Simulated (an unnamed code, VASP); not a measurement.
# NiSe2 (1T-NiSe2 bilayer, AA) in two plane-wave programs

Aim: how closely do two programs agree when they are given the same cell, functional and k mesh? Of the first pair: The structure shown is the start of the unnamed-code relaxation below; VASP solves that cell, so the two are compared at the walk's first step.

Program: the unnamed code. Level of theory: plane waves, with VASP 6.6.1 beside it; PBE with D3(BJ). Results are calculated unless marked as measured.

**1. Starting point**

The cell holds 6 atoms: 4 Se and 2 Ni. Its edges and angles: a = 3.550 Å, b = 3.550 Å, c = 46.183 Å, α = 90.0°, β = 90.0°, γ = 120.0°. Vacuum lies along c.

Structure file:

```cif
data_structure
_symmetry_space_group_name_H-M 'P 1'
_symmetry_Int_Tables_number 1
_cell_length_a 3.5500
_cell_length_b 3.5500
_cell_length_c 46.1830
_cell_angle_alpha 90.000
_cell_angle_beta 90.000
_cell_angle_gamma 120.000
_cell_volume 504.04
loop_
_atom_site_label
_atom_site_type_symbol
_atom_site_fract_x
_atom_site_fract_y
_atom_site_fract_z
_atom_site_occupancy
Se1 Se 0.66667 0.33333 0.41790 1
Se2 Se 0.33333 0.66667 0.46644 1
Se3 Se 0.66667 0.33333 0.53356 1
Se4 Se 0.33333 0.66667 0.58210 1
Ni5 Ni 0.00000 0.00000 0.44217 1
Ni6 Ni 0.00000 0.00000 0.55783 1
```

**2. The unnamed code: relaxation, PBE with D3(BJ)**

The unnamed code runs on its default PAW (the set named soft_2) files.

The two programs are compared at the cell with which this relaxation starts, whose forces are those of its first step.

The input, input.yaml:

```yaml
crystal:
  lattice:
    - [3.55, 0.0, 0.0]
    - [-1.775, 3.0743901834, 0.0]
    - [0.0, 0.0, 46.1829680623]
  atoms:
    - { symbol: Se, position: [0.6666666667, 0.3333333333, 0.4179029805] }
    - { symbol: Ni, position: [0.0, 0.0, 0.442170412] }
    - { symbol: Se, position: [0.3333333333, 0.6666666667, 0.4664378435] }
    - { symbol: Se, position: [0.6666666667, 0.3333333333, 0.5335621565] }
    - { symbol: Ni, position: [0.0, 0.0, 0.557829588] }
    - { symbol: Se, position: [0.3333333333, 0.6666666667, 0.5820970195] }
  periodic: [true, true, false]
kpoints:
  mp_grid: { grid: [12, 12, 1] }
hamiltonian:
  xc: pbe
  dispersion: d3bj
scf:
  occupations: { method: fermi_dirac, width: 0.05 }
  convergence: { dr2_threshold: 1.0e-09 }
relax:
  f_tol: 0.004
  max_steps: 90
  cell: {}
output:
  write_potential: true
  write_density: true
  volumetric_format: npy
```

Command:

```bash
$ dft run input.yaml --threads 4 --pin off --max-ram 16384MiB --backend cpu --events-out ev --progress --plain --runs-dir out
```

Numbers of over 12 decimals in the logs are rounded to 6 here.

What it wrote:

```text
Warning: relax.cell: scf.convergence.dr2_threshold = 1e-9 eV is looser than the 1.94073785043e-10 eV advised for a relaxation that steers and ends on the stress (1e-10 eV for each atom of the cell: 6, times the square of relax.cell.stress_2d_tol = 0.05 N/m over 17.6 Å (the atoms' height at the walk's start and 5 Å past either face), 2.844e-2 GPa, over a crystal's default 0.05). What an SCF threshold leaves in a stress goes as its square root, and in the free energy as the threshold itself, and one threshold admits the most on a small cell: [figures from the program's tests cut] Set scf.convergence.dr2_threshold to 1.94073785043e-10 eV or tighter. [rest of the remark cut]
Engine: dft, aarch64-unknown-linux-gnu
Pseudopotentials: kind: paw
Pseudopotential: Se, paw, valence charge 16, recommended cutoff 420 eV (normal), Se.paw
Pseudopotential: Ni, paw, valence charge 18, recommended cutoff 420 eV (normal), Ni.paw
Functional definition: PBE
  parameter kappa = 0.804
  parameter beta = 0.066725
  exchange = pbe_x(kappa = kappa, mu = beta*pi^2/3)
  correlation = pbe_c(beta = beta)
Crystal: 6 atoms, lattice volume = 504.045 Å³
Basis set: ecut = 420 eV, 9713 PW (Γ), exchange–correlation on 48×48×640 points (8 copies of the dense FFT grid, shifted against one another)
Bands: 60, of which v1, the nominal top of the filled ones, is band 50 counted from 1 (49 counted from 0)
Symmetry: 12 space group operations
Space group: P-3m1 (ITA 164), of the structure as read, at distance tolerance 8.0e-5 Å
k-points: 19 of 144
Non-local potential: Se, projectors of the file, l = 0: 2, l = 1: 2, l = 2: 3, l = 3: 1
Non-local potential: Ni, projectors of the file, l = 0: 3, l = 1: 2, l = 2: 3, l = 3: 1
PAW form: soft (Blöchl's): semilocal exchange-correlation on the pseudo side does not see the compensation charge
PAW one-centre angular grid: Se, 590 points (default); XC on 64 Gauss nodes
PAW one-centre angular grid: Ni, 590 points (default); XC on 64 Gauss nodes
Initial density: superposition of atomic densities (neutral atoms: chi_scale 0, normalization atom), corrected by the library's trained network
Initial wavefunctions: pseudopotential atomic-orbital guess
Functional: x = pbe(κ = 0.804, μ = 0.219515), c = pbe(β = 0.066725)
SCF iter   1: F=—  HF=-33558.909314 eV  |F-HF|=—  |Δ(HF+E_count)|=         —  Δρ=2.96e-3  dr2=3.74e-2  ethr=1.77e-3  ⟨swp⟩=14.3  Hψ=6206  notcnv=0  defer=18
preconditioner: auto → LDOS  [metal: Δε(μ)=0.040 eV  Ē_g=9.156 eV  σ=0.050 eV  W_gap=0.20  n_scr=60 (ndim 8)  ℏωp=11.0 eV  f_vac=0.761  D(μ)=2.33/eV (n_scr^D=12)  β→1.0]
SCF iter   2: F=—  HF=-33558.898693 eV  |F-HF|=—  |Δ(HF+E_count)|=   1.06e-2  Δρ=3.58e-3  dr2=4.49e-2  ethr=3.74e-5  ⟨swp⟩=3.8  Hψ=3091  notcnv=0  defer=34
SCF iter   3: F=—  HF=-33558.896714 eV  |F-HF|=—  |Δ(HF+E_count)|=   1.98e-3  Δρ=1.24e-3  dr2=5.09e-3  ethr=3.74e-5  ⟨swp⟩=3.1  Hψ=1781  notcnv=0  defer=34
SCF iter   4: F=—  HF=-33558.896249 eV  |F-HF|=—  |Δ(HF+E_count)|=   4.65e-4  Δρ=6.73e-5  dr2=3.57e-5  ethr=5.09e-6  ⟨swp⟩=3.1  Hψ=1826  notcnv=0  defer=34
SCF iter   5: F=—  HF=-33558.896268 eV  |F-HF|=—  |Δ(HF+E_count)|=   1.86e-5  Δρ=1.74e-5  dr2=3.42e-6  ethr=3.57e-8  ⟨swp⟩=3.4  Hψ=2018  notcnv=0  defer=34
SCF iter   6: F=—  HF=-33558.896322 eV  |F-HF|=—  |Δ(HF+E_count)|=   5.46e-5  Δρ=2.68e-5  dr2=2.40e-6  ethr=3.42e-9  ⟨swp⟩=3.1  Hψ=2473  notcnv=0  defer=34
SCF iter   7: F=—  HF=-33558.896322 eV  |F-HF|=—  |Δ(HF+E_count)|=   4.91e-8  Δρ=5.56e-6  dr2=1.25e-7  ethr=2.40e-9  ⟨swp⟩=2.6  Hψ=1765  notcnv=0  defer=34
SCF iter   8: F=—  HF=-33558.896323 eV  |F-HF|=—  |Δ(HF+E_count)|=   3.14e-7  Δρ=9.18e-7  dr2=5.93e-9  ethr=1.25e-10  ⟨swp⟩=2.7  Hψ=1917  notcnv=0  defer=34
SCF iter   9: F=—  HF=-33558.896323 eV  |F-HF|=—  |Δ(HF+E_count)|=   1.10e-7  Δρ=1.02e-6  dr2=4.08e-9  ethr=1.00e-12  ⟨swp⟩=12.1  Hψ=9000  notcnv=0
SCF iter  10: F=-33558.896323 eV  HF=-33558.896323 eV  |F-HF|=9.64e-9  |Δ(HF+E_count)|=   8.08e-9  Δρ=2.43e-7  dr2=1.85e-10  ethr=1.00e-12  ⟨swp⟩=9.0  Hψ=7627  notcnv=0
SCF 1 converged in 10 iterations: F = -33558.896323 eV  dr2 = 1.85e-10
  greatest PAW one-centre occupation: 1.000 electrons in one spin orbital (limit 2), on the Ni atom at site 4 (counted from 0), in its partial waves of l = 1
[...]
SCF iter   6: F=—  HF=-33559.320068 eV  |F-HF|=—  |Δ(HF+E_count)|=   5.64e-8  Δρ=6.69e-7  dr2=2.15e-9  ethr=1.30e-11  ⟨swp⟩=3.0  Hψ=2294  notcnv=0
SCF iter   7: F=-33559.320068 eV  HF=-33559.320068 eV  |F-HF|=2.33e-10  |Δ(HF+E_count)|=   2.68e-9  Δρ=1.13e-7  dr2=2.40e-10  ethr=1.00e-12  ⟨swp⟩=10.9  Hψ=7882  notcnv=0
SCF 6 converged in 7 iterations: F = -33559.320068 eV  dr2 = 2.40e-10
relax step   6: F+E_penalty+E_count = -33559.32006809 eV  Δ(F+E_penalty+E_count) = -7.469e-5 eV  max|allowed force component| = 1.454e-3 eV/Å  Δτ_max = 0.0051 Å  P = -0.001 N/m  Ω = 497.696 Å³  energy of the carried Pulay correction = +2.185e-4 eV  fix = [c, alpha, beta]  reactions: c -0.000 N/m  (7 SCF iters, accepted)
Initial wavefunctions: pseudopotential atomic-orbital guess (no wavefunctions were taken with the density)
iter 1 solved again at ethr=1.42e-6 eV; its pass at ethr=3.10e-3 eV (dr2=1.42e-3 eV) is discarded
SCF iter   1: F=—  HF=-33559.319837 eV  |F-HF|=—  |Δ(HF+E_count)|=         —  Δρ=7.46e-6  dr2=1.01e-7  ethr=1.42e-6  ⟨swp⟩=5.4  Hψ=10147  notcnv=0
eigensolver tolerance schedule: the retry pair's looser diagonalisation over-reported the residual by 14064.49 of it (diagonalisation noise at an unbounded share of the residual, at the tolerance the schedule requests for it); recorded, not acted on — ethr = c·dr2/N_el stays at c = 1.0e-1
preconditioner: auto → LDOS  [metal: Δε(μ)=0.023 eV  Ē_g=9.072 eV  σ=0.050 eV  W_gap=0.12  n_scr=60 (ndim 8)  ℏωp=11.0 eV  f_vac=0.767  D(μ)=2.88/eV (n_scr^D=14)  β→1.0]
SCF iter   2: F=—  HF=-33559.319877 eV  |F-HF|=—  |Δ(HF+E_count)|=   3.98e-5  Δρ=4.27e-5  dr2=5.46e-6  ethr=1.01e-10  ⟨swp⟩=5.6  Hψ=4189  notcnv=0
SCF iter   3: F=—  HF=-33559.319875 eV  |F-HF|=—  |Δ(HF+E_count)|=   1.26e-6  Δρ=1.28e-5  dr2=5.22e-7  ethr=1.01e-10  ⟨swp⟩=2.9  Hψ=2505  notcnv=0
SCF iter   4: F=—  HF=-33559.319876 eV  |F-HF|=—  |Δ(HF+E_count)|=   4.85e-7  Δρ=4.68e-6  dr2=7.10e-8  ethr=1.01e-10  ⟨swp⟩=2.7  Hψ=2243  notcnv=0
iter 5 met the thresholds in force, and the SCF goes on: an eigenvalue changes by 6.47 meV, over its tolerance of 1.13 meV (output.eigenvalues, Limitations)
SCF iter   5: F=-33559.319876 eV  HF=-33559.319876 eV  |F-HF|=4.74e-8  |Δ(HF+E_count)|=   4.98e-9  Δρ=2.55e-7  dr2=3.42e-10  ethr=1.00e-12  ⟨swp⟩=16.1  Hψ=10683  notcnv=0
SCF iter   6: F=-33559.319876 eV  HF=-33559.319876 eV  |F-HF|=8.15e-9  |Δ(HF+E_count)|=   3.86e-8  Δρ=6.16e-8  dr2=8.29e-12  ethr=1.00e-12  ⟨swp⟩=9.6  Hψ=7920  notcnv=0
SCF 7 converged in 6 iterations: F = -33559.319876 eV  dr2 = 8.29e-12
relax step   7: F+E_penalty+E_count = -33559.31987593 eV  Δ(F+E_penalty+E_count) = +1.922e-4 eV  max|allowed force component| = 1.410e-3 eV/Å  Δτ_max = 0.0000 Å  P = -0.002 N/m  Ω = 497.696 Å³  fix = [c, alpha, beta]  reactions: c -0.000 N/m  stress off target by 2.07e-3 N/m on what of the cell is left free  SCF on the basis re-selected at this cell (its energy is not comparable with the rows above)  (6 SCF iters)
basis re-selected at this cell: Δ(F+E_penalty+E_count) = +1.922e-4 eV, ΔP = -0.001 N/m vs the last step (what re-selecting the basis moved, of the pressure what is left beyond the Pulay correction that the steps carried, after the strain that the cell walked since its last selection, with what the two solves' SCF thresholds leave and, on support functions, any second-order correction that the steps lacked; it is no m [...]
SCF converged after 6 iterations
an eigenvalue changed by more than its tolerance at an iteration that met the thresholds in force, so the SCF went on 1 time: the last check found none over its tolerance
Free energy (F): -33559.319876 eV
Harris-Foulkes:  -33559.319876 eV  (|F-HF|=8.15e-9)
Internal energy: -33559.296416 eV  (E = F + TS)
E sigma→0 (E₀):  -33559.308146 eV
Entropy (-TS):   -0.023460 eV (-3.910 meV/atom)
Fermi energy:    -5.064774 eV
--- Per-component energies (eV) ---
  E_band       = -3834.530812
  E_kinetic    = 1038.418396
  E_local      = -733151.258429  (includes V_loc(G=0)·N_el)
  E_nonlocal   = -1110.018132
  E_hartree    = 365088.314792
  E_xc         = -586.575875
  E_vxc        = -611.758122  (∫ρ·V_xc dr)
  E_paw        = -10905.617084  (= ΣΔE_a)
  E_vpaw       = -176.543575  (= ΣTr[D̂ρ^β])
  E_aug_tail   = -0.001275  (compensation charges beyond the density's cutoff)
  E_ewald      = 346069.503881
  E_disp       = -2.062690  (pairwise vdW)
  E_smearing   = -0.023460  (= −TS)
  E_closure    = 0.000000  (closes the sum)
  Σ components = -33559.319876   (vs F -33559.319876, Δ=0.00e0)
--- Forces (eV/Å), atoms counted from 1 ---
  atom   1  Se     0.00000000     0.00000000     0.00068963
  atom   2  Ni     0.00000000    -0.00000000     0.00068193
  atom   3  Se     0.00000000    -0.00000000    -0.00141030
  atom   4  Se     0.00000000     0.00000000     0.00141030
  atom   5  Ni    -0.00000000     0.00000000    -0.00068193
  atom   6  Se    -0.00000000     0.00000000    -0.00068963
  max |Σ_I F_I| component: 2.31e-18 eV/Å
--- 2D stress c σ (N/m, compression-positive) ---
       -0.002068      -0.000000      -0.000000
        0.000000      -0.002068      -0.000000
       -0.000000      -0.000000      -0.000000
  P = ½ c Tr σ = -0.0021 N/m
--- Band table (eV; the first three rows and the last of 19) ---
  k-point 0: bands = [... 46 lower, -5.4218, -5.0605, -5.0605, -4.3456, -3.7347, -3.7347, -3.3758, -3.3758, ... 6 higher]
  k-point 1: bands = [... 46 lower, -5.5429, -5.4525, -5.1510, -4.3382, -3.9556, -3.7993, -3.7320, -3.3875, ... 6 higher]
  k-point 2: bands = [... 46 lower, -5.8568, -5.7601, -5.4400, -5.2084, -4.5212, -3.9234, -3.7421, -3.3991, ... 6 higher]
  k-point 18: bands = [... 46 lower, -6.8293, -6.8293, -6.5920, -6.5920, -5.0167, -5.0167, -3.7485, -3.7485, ... 6 higher]
  the weakly bound empty levels are not read free of the cell's end (no_gap_told)
--- Relaxed structure (6 steps of the walk, 6 accepted, 1 SCFs on fresh bases) ---
  F+E_penalty+E_count = -33559.31987593 eV   max|allowed force component| = 1.410e-3 eV/Å   (the final SCF, on the basis selected at the relaxed cell)
  cell:  # Å, volume = 497.6963 Å³
    - [3.527573, 0, 0]
    - [-1.763786, 3.054968, 0]
    - [0, 0, 46.1829680623]
  atoms:
    - { symbol: Se, position: [0.666667, 0.333333, 0.421174] }
    - { symbol: Ni, position: [1.7257419260435911e-18, 3.4514838520871822e-18, 0.448379] }
    - { symbol: Se, position: [0.333333, 0.666667, 0.474771] }
    - { symbol: Se, position: [0.666667, 0.333333, 0.525229] }
    - { symbol: Ni, position: [-1.725741926043591e-18, -3.4514838520871822e-18, 0.551621] }
    - { symbol: Se, position: [0.333333, 0.666667, 0.578826] }
```

Wall time 67 s (4 threads of Arm Neoverse V1, shared host); peak memory 1.3 GiB.

In the SCF lines HF is the Harris–Foulkes energy and dr2 the Hartree energy of the density residual, in eV; the loop may stop once dr2 is under the threshold and the program's other checks hold. Hψ counts applications of the Hamiltonian.

[end of part 1 of 2]

[Lines on the potential files, build, host, timing and source positions are cut from VASP's logs without a mark.]

[Logs are printed without paths, hosts, clocks, repeated set-up lines and the standing remarks that a program may print on its own settings, such as how far it seeks lower states.]

[Hosts, paths, dates, database ids (printed as entryN), source tags and the programs' standing remarks are cut or masked in the printed files.]

[VASP runs that did not converge can be left out without a line of their own.]
